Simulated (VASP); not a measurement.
All values below come from PBE GGA, VASP's PBE PAW potentials (set 64) (plane waves; VASP).

VASP input:

File KPOINTS:
```
kpoints
0
gamma
9 9 5
0 0 0
```

File POSCAR:
```
MnAs
5.70
  0.3263157895  -0.5651954386   0.0000000000
  0.3263157895   0.5651954386   0.0000000000
  0.0000000000   0.0000000000   1.0000000000
Mn As
2 2
direct
  0.0000000000   0.0000000000   0.5000000000
  0.0000000000   0.0000000000   0.0000000000
  0.3333330000   0.6666670000   0.2500000000
  0.6666670000   0.3333330000   0.7500000000
```

INCAR:
```
SYSTEM = MnAs
PREC = Accurate
ENCUT = 400
EDIFF = 1E-6
NELM = 100
ALGO = Normal
LREAL = .FALSE.
LASPH = .TRUE.
ISMEAR = 1
SIGMA = 0.1
GGA = PE
LMAXMIX = 4
ISPIN = 1
LORBIT = 10
LWAVE = .FALSE.
LCHARG = .FALSE.
ISIF = 2
```

POTCAR, in this order: Mn_pv As (PBE.64 set). Program: vasp_std.

What VASP printed:

File OSZICAR:
```
       N       E                     dE             d eps       ncg     rms          rms(c)
DAV:   1     0.289654438143E+03    0.28965E+03   -0.17989E+04  1840   0.147E+03
DAV:   2    -0.778844369336E+01   -0.29744E+03   -0.29181E+03  1596   0.418E+02
DAV:   3    -0.294045237175E+02   -0.21616E+02   -0.21147E+02  2166   0.107E+02
DAV:   4    -0.299863288622E+02   -0.58181E+00   -0.57141E+00  1806   0.159E+01
DAV:   5    -0.300004291389E+02   -0.14100E-01   -0.14071E-01  1926   0.276E+00    0.179E+01
DAV:   6    -0.363060278910E+02   -0.63056E+01   -0.12592E+02  1978   0.879E+01    0.328E+01
DAV:   7    -0.265116471430E+02    0.97944E+01   -0.76868E+01  1928   0.647E+01    0.374E+00
DAV:   8    -0.265619166305E+02   -0.50269E-01   -0.19532E+00  1674   0.799E+00    0.161E+00
DAV:   9    -0.265464952211E+02    0.15421E-01   -0.16413E-01  2124   0.273E+00    0.565E-01
DAV:  10    -0.265462320820E+02    0.26314E-03   -0.80332E-03  1990   0.873E-01    0.123E-01
DAV:  11    -0.265461780523E+02    0.54030E-04   -0.10820E-03  1998   0.313E-01    0.441E-02
DAV:  12    -0.265461716963E+02    0.63560E-05   -0.10998E-04  1990   0.621E-02    0.113E-02
DAV:  13    -0.265461723106E+02   -0.61432E-06   -0.42958E-06  1646   0.158E-02
   1 F= -.26546172E+02 E0= -.26546685E+02  d E =0.153782E-02
```

### OUTCAR
```
------------------------ aborting loop because EDIFF is reached ----------------------------------------
  FORCE on cell =-STRESS in cart. coord.  units (eV):
  Direction    XX          YY          ZZ          XY          YZ          ZX
  --------------------------------------------------------------------------------------
  Total       -8.3536161     -8.3536135     -9.3159695      0.0000000     -0.0000000      0.0000000
  in kB     -195.9267779   -195.9267168   -218.4979371      0.0000000     -0.0000000      0.0000000
  external PRESSURE =    -203.4504773 kB  Pullay stress =       0.0000000 kB
  volume of cell :       68.31
      direct lattice vectors                 reciprocal lattice vectors
     1.860000000 -3.221614000  0.000000000     0.268817204 -0.155201709  0.000000000
     1.860000000  3.221614000  0.000000000     0.268817204  0.155201709  0.000000000
     0.000000000  0.000000000  5.700000000     0.000000000  0.000000000  0.175438596
 POSITION                                       TOTAL-FORCE (eV/Angst)
 -----------------------------------------------------------------------------------
      0.00000      0.00000      2.85000         0.000000     -0.000000     -0.000000
      0.00000      0.00000      0.00000         0.000000     -0.000000     -0.000000
      1.86000      1.07387      1.42500        -0.000000      0.000000      0.000000
      1.86000     -1.07387      4.27500        -0.000000     -0.000000     -0.000000
 -----------------------------------------------------------------------------------
    total drift:                               -0.000000     -0.000000     -0.000000
  FREE ENERGIE OF THE ION-ELECTRON SYSTEM (eV)
  ---------------------------------------------------
  free  energy   TOTEN  =       -26.5461723106 eV

  energy  without entropy=      -26.5477101297  energy(sigma->0) =      -26.54668492

 total charge

# of ion       s       p       d       tot
------------------------------------------
    1        0.260   6.210   5.155  11.625
    2        0.260   6.210   5.155  11.625
    3        1.209   1.446   0.059   2.714
    4        1.209   1.446   0.059   2.714
--------------------------------------------------
tot          2.939  15.310  10.428  28.677
```
(Selected blocks of OUTCAR.)

OUTCAR:
```
 val. band max:        6.2175244820   @ k =   0.3333   0.2222   0.0000

 cond. band min:       6.2267210981   @ k =   0.4444  -0.0000   0.2000


 Fermi energy:         6.2217636421

 k-point     1 :       0.0000    0.0000    0.0000
  band No.  band energies     occupation
      1     -41.6434      2.00000
      2     -41.5442      2.00000
      3     -41.4348      2.00000
      4     -41.4348      2.00000
      5     -41.4241      2.00000
      6     -41.4241      2.00000
      7      -6.5402      2.00000
      8      -4.1549      2.00000
      9       0.4798      2.00000
     10       3.3065      2.00000
     11       3.3065      2.00000
     12       4.4029      2.00000
     13       5.2196      2.00000
     14       5.2196      2.00000
     15       5.5238      2.00000
     16       5.5238      2.00000
     17       6.3564     -0.06706
     18       6.3564     -0.06705
     19       7.1088     -0.00000
     20       7.1088     -0.00000
     21       7.5513     -0.00000
     22       7.9586     -0.00000

 k-point     2 :       0.1111    0.0000    0.0000
  band No.  band energies     occupation
      1     -41.6433      2.00000
      2     -41.5436      2.00000
      3     -41.4358      2.00000
      4     -41.4350      2.00000
      5     -41.4251      2.00000
      6     -41.4245      2.00000
      7      -6.3963      2.00000
      8      -4.1215      2.00000
      9       0.6571      2.00000
     10       3.1933      2.00000
     11       3.3313      2.00000
     12       4.2810      2.00000
     13       4.9124      2.00000
     14       5.0481      2.00000
     15       5.2218      2.00000
     16       5.5871      2.00000
     17       6.2972      0.04532
     18       6.3531     -0.06877
     19       6.6190     -0.00000
     20       7.0925     -0.00000
     21       7.5170     -0.00000
     22       8.3318      0.00000

 k-point     3 :       0.2222   -0.0000    0.0000
  band No.  band energies     occupation
      1     -41.6432      2.00000
...
```

The compound is MnAs in the NiAs type structure. The cell was not relaxed at this level. The run is one of a series of settings (ISPIN = 1, the spin start removed against the base run), some of them coarse on purpose. The run is not spin-polarised, so no magnetic state was tried.
